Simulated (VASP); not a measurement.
Computed with optB88-vdW, VASP's PBE PAW potentials (set 64) (plane waves; VASP).

Input for VASP

### INCAR
```
# general
SYSTEM    =  Na2S
PREC      =  Accurate
ENCUT     =  520
LREAL     =  .FALSE.
LASPH     =  .TRUE.
ICHARG    =  11

# electronic loop
EDIFF     =  1E-7
NELM      =  100
ALGO      =  Normal

# smearing
ISMEAR    =  0
SIGMA     =  0.05

# functional
GGA       =  BO
LUSE_VDW  =  .TRUE.
AGGAC     =  0.0
PARAM1    =  0.1833333333
PARAM2    =  0.22

# output
LWAVE     =  .FALSE.
LCHARG    =  .FALSE.
LORBIT    =  11
```

**POSCAR**
```
Na2S
1
    0.0000000000     3.2613232805     3.2613232805
    3.2613232805     0.0000000000     3.2613232805
    3.2613232805     3.2613232805     0.0000000000
Na S
2 1
Direct
  0.2500000000   0.2500000000   0.2500000000
  0.7500000000   0.7500000000   0.7500000000
  0.0000000000   0.0000000000   0.0000000000
```

KPOINTS:
```
k-points along high-symmetry lines
15
Line-mode
Reciprocal
  0.000000   0.000000   0.000000 ! GAMMA
  0.500000   0.000000   0.500000 ! X

  0.500000   0.000000   0.500000 ! X
  0.625000   0.250000   0.625000 ! U

  0.375000   0.375000   0.750000 ! K
  0.000000   0.000000   0.000000 ! GAMMA

  0.000000   0.000000   0.000000 ! GAMMA
  0.500000   0.500000   0.500000 ! L

  0.500000   0.500000   0.500000 ! L
  0.500000   0.250000   0.750000 ! W

  0.500000   0.250000   0.750000 ! W
  0.500000   0.000000   0.500000 ! X
```

POTCAR, in this order: Na_pv S (PBE.64 set). Program: vasp_std. Read from the step before: CHGCAR.

Output

**OUTCAR**
```
 ion  position               nearest neighbor table
   1  0.250  0.250  0.250-
   2  0.750  0.750  0.750-
   3  0.000  0.000  0.000-
  LATTYP: Found a face centered cubic cell.
 ALAT       =     6.5226465610
 Subroutine PRICEL returns:
 Original cell was already a primitive cell.
 Subroutine GETGRP returns: Found 48 space group operations
The static configuration has the point symmetry O_h .
The dynamic configuration has the point symmetry O_h .
 Subroutine INISYM returns: Found 48 space group operations
   k-points           NKPTS =     90   k-points in BZ     NKDIM =     90   number of bands    NBANDS=     14
   number of dos      NEDOS =    301   number of ions     NIONS =      3
   total plane-waves  NPLWV =  46656
   dimension x,y,z NGX =    36 NGY =   36 NGZ =   36
   dimension x,y,z NGXF=    72 NGYF=   72 NGZF=   72
   ions per type =               2   1
   PREC   = accura    normal or accurate (medium, high low for compatibility)
   ISTART =      0    job   : 0-new  1-cont  2-samecut
   ICHARG =     11    charge: 1-file 2-atom 10-const
   ISPIN  =      1    spin polarized calculation?
   LNONCOLLINEAR =      F non collinear calculations
   LSORBIT =      F    spin-orbit coupling
   INIWAV =      1    electr: 0-lowe 1-rand  2-diag
...
```

OSZICAR:
```
       N       E                     dE             d eps       ncg     rms          rms(c)
DAV:   1     0.149400029325E+03    0.14940E+03   -0.10626E+04  2520   0.150E+03
DAV:   2     0.664490961318E+01   -0.14276E+03   -0.14020E+03  2754   0.375E+02
DAV:   3    -0.380303786981E+01   -0.10448E+02   -0.10240E+02  3168   0.990E+01
DAV:   4    -0.399357056577E+01   -0.19053E+00   -0.19037E+00  3078   0.142E+01
DAV:   5    -0.399725725638E+01   -0.36867E-02   -0.36865E-02  3156   0.202E+00
DAV:   6    -0.399740633566E+01   -0.14908E-03   -0.14908E-03  3140   0.377E-01
DAV:   7    -0.399741558981E+01   -0.92541E-05   -0.92541E-05  3394   0.885E-02
DAV:   8    -0.399741608258E+01   -0.49277E-06   -0.49282E-06  3128   0.182E-02
DAV:   9    -0.399741611082E+01   -0.28241E-07   -0.28229E-07  2598   0.397E-03
   1 F= -.39974161E+01 E0= -.39974161E+01  d E =-.688692E-17
```

### OUTCAR
```
 val. band max:        0.0978307612   @ k =   0.0000   0.0000   0.0000

 cond. band min:       2.5912313211   @ k =   0.0000   0.0000   0.0000



 k-point     1 :       0.0000    0.0000    0.0000
  band No.  band energies     occupation
      1     -22.3846      2.00000
      2     -22.3846      2.00000
      3     -22.3846      2.00000
      4     -22.3311      2.00000
      5     -22.3311      2.00000
      6     -22.3311      2.00000
      7     -10.0514      2.00000
      8       0.0978      2.00000
      9       0.0978      2.00000
     10       0.0978      2.00000
     11       2.5912      0.00000
     12       7.8873      0.00000
     13       7.8873      0.00000
     14       7.8873      0.00000

 k-point     2 :       0.0357    0.0000    0.0357
  band No.  band energies     occupation
      1     -22.3847      2.00000
      2     -22.3847      2.00000
      3     -22.3838      2.00000
      4     -22.3321      2.00000
      5     -22.3310      2.00000
      6     -22.3310      2.00000
      7     -10.0474      2.00000
      8       0.0567      2.00000
      9       0.0914      2.00000
     10       0.0914      2.00000
     11       2.6528      0.00000
     12       7.8545      0.00000
     13       7.9044      0.00000
     14       7.9044      0.00000

 k-point     3 :       0.0714    0.0000    0.0714
  band No.  band energies     occupation
      1     -22.3852      2.00000
      2     -22.3852      2.00000
      3     -22.3813      2.00000
      4     -22.3351      2.00000
      5     -22.3307      2.00000
      6     -22.3307      2.00000
      7     -10.0356      2.00000
      8      -0.0545      2.00000
      9       0.0724      2.00000
     10       0.0724      2.00000
     11       2.8239      0.00000
     12       7.7608      0.00000
     13       7.9552      0.00000
     14       7.9552      0.00000

 k-point     4 :       0.1071    0.0000    0.1071
  band No.  band energies     occupation
      1     -22.3858      2.00000
...
```

The density is held fixed in this step, so its total energy and stress have no physical meaning.

The compound is Na2S in the antifluorite structure. It was relaxed first.
